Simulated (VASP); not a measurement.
# SrIr2 with PBEsol: from relaxation to properties, part 2 of 5

Aim: relax SrIr2, then compute properties on the relaxed cell. The start is a cell from a database of measured crystal structures.

VASP 6.6.1; PBEsol; plane waves and PAW (Sr_sv, Ir).

Still holding for the runs below: The k-mesh is coarse for a metal.

So far. Step 2 (Full relaxation (PBEsol)): It ends with forces that vanish by symmetry and a pressure of -0.03 GPa. The volume lies -2.0 % from that of the database's start, which holds the thermal and zero-point expansion of its experiment. The relaxed cell has a = 7.649 Å (conventional setting).

The database entry behind the starting cell differs from later determinations by our own check (an axis about 1.2 % short against later determinations), so it need not match the best structure at ambient conditions.

**3. Second relaxation**

The basis stayed that of the start cell while the cell moved. A rerun from the cell reached resets it; the error of the finite cutoff stays.

The input, INCAR:

```
SYSTEM = SrIr2
PREC = Accurate
ENCUT = 400
EDIFF = 1E-06
NELM = 100
ISMEAR = 1
SIGMA = 0.2
LREAL = .FALSE.
ALGO = Normal
GGA = PS
NBANDS = 34
LASPH = .TRUE.
LORBIT = 11
LWAVE = .FALSE.
LCHARG = .FALSE.
KPAR = 4
IBRION = 2
NSW = 60
ISIF = 3
EDIFFG = -0.01
```

The input, POSCAR:

```
SrIr2
1.0
    0.0000000000      3.8247348053      3.8247348053
    3.8247348053      0.0000000000      3.8247348053
    3.8247348053      3.8247348053      0.0000000000
Sr Ir
2 4
Direct
    0.0000000000      0.0000000000      0.0000000000
    0.2500000000      0.2500000000      0.2500000000
    0.6250000000      0.6250000000      0.6250000000
    0.1250000000      0.6250000000      0.6250000000
    0.6250000000      0.6250000000      0.1250000000
    0.6250000000      0.1250000000      0.6250000000
```

The input, KPOINTS:

```
Automatic mesh
0
Gamma
5 5 5
0 0 0
```

Potentials, in the order of the species: Sr_sv and Ir (PBE family, release 64).

Launch:

```sh
> mpirun -np 4 vasp_std
```

The program printed:

```text
[banner, memory and clock lines left out]
running    4 mpi-ranks, on    1 nodes
 distrk:  each k-point on    1 cores,    4 groups
 distr:  one band on    1 cores,    1 groups

 POSCAR found type information on POSCAR SrIr
 POSCAR found :  2 types and       6 ions
 [... a notice as in an earlier step ...]

 LDA part: xc-table for (Slater+PW92), standard interpolation
 POSCAR, INCAR and KPOINTS ok, starting setup
 FFT: planning ... GRIDC
 FFT: planning ... GRID_SOFT
 FFT: planning ... GRID
 WAVECAR not read
 entering main loop
       N       E                     dE             d eps       ncg     rms          rms(c)
DAV:   1     0.473518595893E+03    0.47352E+03   -0.22250E+04   680   0.131E+03
DAV:   2    -0.230248775692E+01   -0.47582E+03   -0.46354E+03   680   0.434E+02
DAV:   3    -0.456354599463E+02   -0.43333E+02   -0.41802E+02  1044   0.107E+02
DAV:   4    -0.484503331346E+02   -0.28149E+01   -0.27956E+01  1022   0.259E+01
DAV:   5    -0.485203388110E+02   -0.70006E-01   -0.69871E-01  1040   0.322E+00    0.620E+01
DAV:   6    -0.447891629989E+02    0.37312E+01   -0.31898E+01  1048   0.319E+01    0.131E+01
DAV:   7    -0.444119129388E+02    0.37725E+00   -0.27932E+00   966   0.101E+01    0.119E+01
DAV:   8    -0.443267493247E+02    0.85164E-01   -0.30116E-01   892   0.275E+00    0.312E+00
DAV:   9    -0.443185585087E+02    0.81908E-02   -0.57747E-02  1046   0.161E+00    0.110E+00
DAV:  10    -0.443178311808E+02    0.72733E-03   -0.71146E-03   936   0.427E-01    0.116E-01
DAV:  11    -0.443178773695E+02   -0.46189E-04   -0.32068E-04  1012   0.100E-01    0.738E-02
DAV:  12    -0.443178759237E+02    0.14458E-05   -0.42457E-05   914   0.313E-02    0.124E-02
DAV:  13    -0.443178762953E+02   -0.37156E-06   -0.17748E-06   538   0.100E-02
   1 F= -.44317876E+02 E0= -.44314780E+02  d E =-.443179E+02
 curvature:   0.00 expect dE= 0.000E+00 dE for cont linesearch  0.000E+00
 trial: gam= 0.00000 g(F)=  0.254E-49 g(S)=  0.575E-05 ort = 0.000E+00 (trialstep = 0.100E+01)
 search vector abs. value=  0.575E-05
 reached required accuracy - stopping structural energy minimisation
```

It took 9.4 s on 4 MPI ranks of Intel Xeon Platinum 8375C at 2.90GHz (Ice Lake), shared host; peak memory 0.82 GiB.

Parts of OUTCAR (step 3):

```text
  LATTYP: Found a face centered cubic cell.
 ALAT       =     7.6494696106

 Found     10 irreducible k-points:

   ENCUT  =  400.0 eV  29.40 Ry    5.42 a.u.   8.82  8.82  8.82*2*pi/ulx,y,z

   NELECT =      56.0000    total number of electrons

 E-fermi :   6.0616

 k-point     1 :       0.0000    0.0000    0.0000
  band No.  band energies     occupation
    ...
     22       5.8025      2.06951
     23       5.8025      2.06951
     24       5.8025      2.06951
     25       5.8825      2.02121
     26       5.8825      2.02121
     27       6.8938     -0.00000
     28       6.8938     -0.00000
     29       7.3252     -0.00000
     30       7.4545     -0.00000
     31       7.4545     -0.00000
    ...

 k-point     2 :       0.2000    0.0000    0.0000
  band No.  band energies     occupation
    ...
     23       5.3015      2.00000
     24       5.7644      2.05654
     25       5.8225      2.07065
     26       5.8225      2.07065
     27       5.8546      2.05681
     28       6.5070     -0.00718
     29       6.5070     -0.00718
     30       7.4573     -0.00000
     31       7.8292     -0.00000
     32       7.8292     -0.00000
    ...

  Total       -0.0154379     -0.0154379     -0.0154379      0.0000000      0.0000000     -0.0000000
  in kB       -0.2210366     -0.2210366     -0.2210366      0.0000000      0.0000000     -0.0000000
  external PRESSURE =      -0.2210366 kB  Pullay stress =       0.0000000 kB

  energy-cutoff  :      400.00
  volume of cell :      111.90
      direct lattice vectors                 reciprocal lattice vectors
     0.000000000  3.824734805  3.824734805    -0.130728018  0.130728018  0.130728018
     3.824734805  0.000000000  3.824734805     0.130728018 -0.130728018  0.130728018
     3.824734805  3.824734805  0.000000000     0.130728018  0.130728018 -0.130728018

 POSITION                                       TOTAL-FORCE (eV/Angst)
 -----------------------------------------------------------------------------------
      0.00000      0.00000      0.00000         0.000000      0.000000      0.000000
      1.91237      1.91237      1.91237        -0.000000     -0.000000     -0.000000
      4.78092      4.78092      4.78092        -0.000000      0.000000      0.000000
      4.78092      2.86855      2.86855        -0.000000      0.000000      0.000000
      2.86855      2.86855      4.78092        -0.000000      0.000000      0.000000
      2.86855      4.78092      2.86855        -0.000000      0.000000      0.000000
 -----------------------------------------------------------------------------------
    total drift:                                0.000000      0.000000      0.000000

  FREE ENERGIE OF THE ION-ELECTRON SYSTEM (eV)
  ---------------------------------------------------
  free  energy   TOTEN  =       -44.3178762953 eV

  energy  without entropy=      -44.3085875533  energy(sigma->0) =      -44.31478005

 total charge
# of ion       s       p       d       tot
------------------------------------------
    1        2.038   5.757   0.348   8.143
    2        2.038   5.757   0.348   8.143
    3        0.736   0.504   7.018   8.258
    4        0.736   0.504   7.018   8.258
    5        0.736   0.504   7.018   8.258
    6        0.736   0.504   7.018   8.258
--------------------------------------------------
tot          7.022  13.531  28.767  49.321

[... 6 parts as in an earlier step ...]

[... 6 further parts left out ...]
```

Little changed from the start: no atom moved by 0.005 Å and no cell edge by 0.1 %.

This step gave:

```yaml
energy_at_zero_smearing: -44.31 eV
pressure: -0.02210 GPa
scf_cycles_over_all_ionic_steps: 13
```

It ends with forces that vanish by symmetry and a pressure of -0.02 GPa. The volume moved by under 0.01 %: the run met its threshold at the first step.

**4. Density, ELF and potential (PBEsol)**

A single point on the relaxed cell gives a clean self-consistent state, with density, ELF and potential written out.

Changes to INCAR since step 3:

```diff
@@ -14,7 +14,5 @@
 LWAVE = .FALSE.
-LCHARG = .FALSE.
-KPAR = 4
-IBRION = 2
-NSW = 60
-ISIF = 3
-EDIFFG = -0.01
+LCHARG = .TRUE.
+ISIF = 2
+LELF = .TRUE.
+LVHAR = .TRUE.
```

POSCAR is that of step 3.

KPOINTS is that of step 3.

Launch:

```sh
> mpirun -np 4 vasp_std
```

The program printed:

```text
[banner, memory and clock lines left out]
running    4 mpi-ranks, on    1 nodes
 distrk:  each k-point on    4 cores,    1 groups
 distr:  one band on    1 cores,    4 groups

 POSCAR found type information on POSCAR SrIr
 POSCAR found :  2 types and       6 ions
 [... a notice as in an earlier step ...]

 LDA part: xc-table for (Slater+PW92), standard interpolation
|                                                                             |
|           W    W    AA    RRRRR   N    N  II  N    N   GGGG   !!!           |
|           W    W   A  A   R    R  NN   N  II  NN   N  G    G  !!!           |
|           W    W  A    A  R    R  N N  N  II  N N  N  G       !!!           |
|           W WW W  AAAAAA  RRRRR   N  N N  II  N  N N  G  GGG   !            |
|           WW  WW  A    A  R   R   N   NN  II  N   NN  G    G                |
|           W    W  A    A  R    R  N    N  II  N    N   GGGG   !!!           |
|                                                                             |
|     The number of bands has been changed from the values supplied in        |
|     The orbitals not found in the WAVECAR file will be initialized with     |
|     random numbers, which is usually adequate. For correlated               |
|     calculations, however, you should redo the groundstate calculation.     |
|     I found NBANDS = 34. Now, NBANDS = 36.                                  |
|                                                                             |

 POSCAR, INCAR and KPOINTS ok, starting setup
 FFT: planning ... GRIDC
 FFT: planning ... GRID_SOFT
 FFT: planning ... GRID
 WAVECAR not read
 entering main loop
       N       E                     dE             d eps       ncg     rms          rms(c)
DAV:   1     0.466941575932E+03    0.46694E+03   -0.22218E+04   720   0.125E+03
DAV:   2    -0.736696415625E+01   -0.47431E+03   -0.45677E+03   720   0.412E+02
DAV:   3    -0.461193050882E+02   -0.38752E+02   -0.37078E+02  1140   0.101E+02
DAV:   4    -0.484650108863E+02   -0.23457E+01   -0.23292E+01  1072   0.230E+01
DAV:   5    -0.485207033094E+02   -0.55692E-01   -0.55657E-01  1052   0.270E+00    0.620E+01
DAV:   6    -0.447958827933E+02    0.37248E+01   -0.26365E+01  1052   0.302E+01    0.131E+01
DAV:   7    -0.444159142548E+02    0.37997E+00   -0.25423E+00  1032   0.980E+00    0.120E+01
DAV:   8    -0.443247537593E+02    0.91160E-01   -0.24724E-01   940   0.255E+00    0.330E+00
DAV:   9    -0.443183138599E+02    0.64399E-02   -0.42264E-02  1092   0.138E+00    0.957E-01
DAV:  10    -0.443178473177E+02    0.46654E-03   -0.44653E-03   996   0.360E-01    0.126E-01
DAV:  11    -0.443178796731E+02   -0.32355E-04   -0.18977E-04   972   0.807E-02    0.931E-02
DAV:  12    -0.443178763919E+02    0.32812E-05   -0.41344E-05  1048   0.320E-02    0.904E-03
DAV:  13    -0.443178763351E+02    0.56870E-07   -0.14016E-06   548   0.823E-03
   1 F= -.44317876E+02 E0= -.44314781E+02  d E =-.928744E-02
```

It took 7.4 s on 4 MPI ranks; peak memory 0.54 GiB.

Parts of OUTCAR (step 4):

```text
 Found     10 irreducible k-points:

   k-points           NKPTS =     10   k-points in BZ     NKDIM =     10   number of bands    NBANDS=     36

   NELECT =      56.0000    total number of electrons

 E-fermi :   6.0615

 k-point     1 :       0.0000    0.0000    0.0000
  band No.  band energies     occupation
    ...
     22       5.8024      2.06952
     23       5.8024      2.06952
     24       5.8024      2.06952
     25       5.8825      2.02119
     26       5.8825      2.02119
     27       6.8938     -0.00000
     28       6.8938     -0.00000
     29       7.3251     -0.00000
     30       7.4546     -0.00000
     31       7.4546     -0.00000
    ...

 k-point     2 :       0.2000    0.0000    0.0000
  band No.  band energies     occupation
    ...
     23       5.3015      2.00000
     24       5.7643      2.05654
     25       5.8224      2.07065
     26       5.8224      2.07065
     27       5.8545      2.05680
     28       6.5070     -0.00718
     29       6.5070     -0.00718
     30       7.4572     -0.00000
     31       7.8292     -0.00000
     32       7.8292     -0.00000
    ...

  Total       -0.0141831     -0.0141831     -0.0141831      0.0000000      0.0000000      0.0000000
  in kB       -0.2030712     -0.2030712     -0.2030712      0.0000000      0.0000000      0.0000000
  external PRESSURE =      -0.2030712 kB  Pullay stress =       0.0000000 kB

 POSITION                                       TOTAL-FORCE (eV/Angst)
 -----------------------------------------------------------------------------------
      0.00000      0.00000      0.00000        -0.000000     -0.000000     -0.000000
      1.91237      1.91237      1.91237         0.000000      0.000000      0.000000
      4.78092      4.78092      4.78092         0.000000     -0.000000     -0.000000
      4.78092      2.86855      2.86855         0.000000     -0.000000     -0.000000
      2.86855      2.86855      4.78092         0.000000     -0.000000     -0.000000
      2.86855      4.78092      2.86855         0.000000     -0.000000     -0.000000
 -----------------------------------------------------------------------------------
    total drift:                                0.000000      0.000000      0.000000

  FREE ENERGIE OF THE ION-ELECTRON SYSTEM (eV)
  ---------------------------------------------------
  free  energy   TOTEN  =       -44.3178763351 eV

  energy  without entropy=      -44.3085888915  energy(sigma->0) =      -44.31478052

[... 9 parts as in an earlier step ...]

[... 5 further parts left out ...]
```

Numbers from this step:

```yaml
scf_cycles: 13
bands: 36
fermi_energy: 6.061 eV
pressure: -0.02031 GPa
```

Valence electrons inside each PAW sphere by angular momentum. Sphere charges, by row:

| atom | s (e) | p (e) | d (e) | tot (e) |
| --- | --- | --- | --- | --- |
| Sr1 | 2.038 | 5.757 | 0.348 | 8.143 |
| Sr2 | 2.038 | 5.757 | 0.348 | 8.143 |
| Ir3 | 0.736 | 0.504 | 7.018 | 8.258 |
| Ir4 | 0.736 | 0.504 | 7.018 | 8.258 |
| Ir5 | 0.736 | 0.504 | 7.018 | 8.258 |
| Ir6 | 0.736 | 0.504 | 7.018 | 8.258 |

Valence density in the ac plane of a cell with a along [110], b along [-110] and c along [001] of the cube at fractional y = 0.000, with atoms of Sr and Ir within 0.2 Å of it. It is the smooth field of the valence electrons, not physical close to the nuclei.

Values in e/Å³, 11 rows by 16 columns, each cell a mean:
```
0.4 0.3 0.3 0.2 0.2 0.2 0.3 0.3 0.4 0.3 0.3 0.2 0.2 0.2 0.3 0.3
0.4 0.2 0.2 1.0 1.2 0.3 0.2 0.3 0.4 0.2 0.2 1.0 1.2 0.3 0.2 0.3
0.2 0.1 0.5 2.6 3.0 0.8 0.1 0.2 0.2 0.1 0.5 2.6 3.0 0.8 0.1 0.2
0.2 0.1 0.2 1.5 1.8 0.5 0.1 0.2 0.2 0.1 0.2 1.5 1.8 0.5 0.1 0.2
1.8 0.4 0.1 0.2 0.2 0.1 0.2 1.5 1.8 0.4 0.1 0.2 0.2 0.1 0.2 1.5
3.0 0.8 0.1 0.2 0.2 0.1 0.5 2.6 3.0 0.8 0.1 0.2 0.2 0.1 0.5 2.6
1.2 0.3 0.2 0.3 0.4 0.2 0.2 1.0 1.2 0.3 0.2 0.3 0.4 0.2 0.2 1.0
0.2 0.2 0.3 0.3 0.4 0.3 0.3 0.2 0.2 0.2 0.3 0.3 0.4 0.3 0.3 0.2
0.4 1.1 1.1 0.5 0.4 1.0 1.2 0.5 0.4 1.1 1.1 0.5 0.4 1.0 1.2 0.5
0.6 1.8 2.1 0.8 0.6 1.8 2.1 0.8 0.6 1.8 2.1 0.8 0.6 1.8 2.1 0.8
0.4 1.0 1.2 0.5 0.4 1.1 1.2 0.5 0.4 1.0 1.2 0.5 0.4 1.1 1.2 0.5
```
Columns run along a (10.8 Å), rows up along c (7.6 Å), edges of the conventional cell, whose origin can differ from the input's. Atoms in or near the plane, at fractional coordinates: Sr at (0.00, 0.50), Sr at (0.50, 0.50), Sr at (0.25, 0.75), Sr at (0.75, 0.75), Ir at (0.12, 0.13), Ir at (0.62, 0.13), Ir at (0.38, 0.13), Ir at (0.88, 0.13).

ELF in the ac plane of a cell with a along [110], b along [-110] and c along [001] of the cube at fractional y = 0.000, with atoms of Sr and Ir within 0.2 Å of it. It is the smooth field of the valence electrons, not physical close to the nuclei.

Ten even steps from '0' (0.01) to '9' (0.80), each cell a mean:
```
444344322343444444344322343444
444321122123444444321122123444
444312577412344444312577412344
443216999831344443216999831344
443138988961234443138988961234
222139978961122222139978961122
110027999950011110027999950011
652003687510136652003687510136
996100122100489996100122100489
898301222211699898301222211699
799313344321698799313344321698
997223444421489997223444421489
973124444431258973124444431258
321234444443113321234444443113
123344444443322123344444443322
344433444433443344433444433443
443112343311234443112343311234
431001344200024431001344200024
430000344100024430000344100024
432012444310134432012444310134
433334444443334433334444443334
```
Columns run along a (10.8 Å), rows up along c (7.6 Å), edges of the conventional cell, whose origin can differ from the input's. Atoms in or near the plane, at fractional coordinates: Sr at (0.00, 0.50), Sr at (0.50, 0.50), Sr at (0.25, 0.75), Sr at (0.75, 0.75), Ir at (0.12, 0.13), Ir at (0.62, 0.13), Ir at (0.38, 0.13), Ir at (0.88, 0.13).

Electrostatic potential energy in the ac plane of a cell with a along [110], b along [-110] and c along [001] of the cube at fractional y = 0.000, with atoms of Sr and Ir within 0.2 Å of it. With pseudopotentials it is smooth inside the atoms' cores, unlike the true potential.

Ten even steps from '0' (-46 eV) to '9' (2 eV), each cell a mean:
```
999999999999999999999999999999
999999989999999999999989999999
999998777899999999998777899999
999987655689999999987655689999
999986544679999999986544679999
999986544679999999986544679999
999987655689999999987655689999
788998777889987788998777889987
667899988999876667899988999876
456899999999764456899999999764
356899999999754356899999999754
557899999999865557899999999865
678999999999876678999999999876
889999999999998889999999999998
999999999999999999999999999999
998778999876799998778999876799
984224898632369984224898632369
861001688300048861001688300048
861001687300038861001687300038
973113798520258973113798520258
987557999865689987557999865689
```
Columns run along a (10.8 Å; values clipped at the 3rd and 97th percentile), rows up along c (7.6 Å), edges of the conventional cell, whose origin can differ from the input's. Atoms in or near the plane, at fractional coordinates: Sr at (0.00, 0.50), Sr at (0.50, 0.50), Sr at (0.25, 0.75), Sr at (0.75, 0.75), Ir at (0.12, 0.13), Ir at (0.62, 0.13), Ir at (0.38, 0.13), Ir at (0.88, 0.13).

In this run the pressure is -0.02 GPa, small enough to go on.

(Continued in part 3 of 5.)

[Lines on the potential files, build, host, timing and source positions are cut from VASP's logs without a mark.]

[Logs are printed without paths, hosts, clocks, repeated set-up lines and the standing remarks that a program may print on its own settings, such as how far it seeks lower states.]

[Hosts, paths, dates, database ids (printed as entryN), source tags and the programs' standing remarks are cut or masked in the printed files.]

[A measured line is paired with the nearest computed mode of its activity, which favours agreement.]

[In band tables of VASP the shares of atoms and orbitals are scaled to a sum of 1 inside the atoms' spheres.]
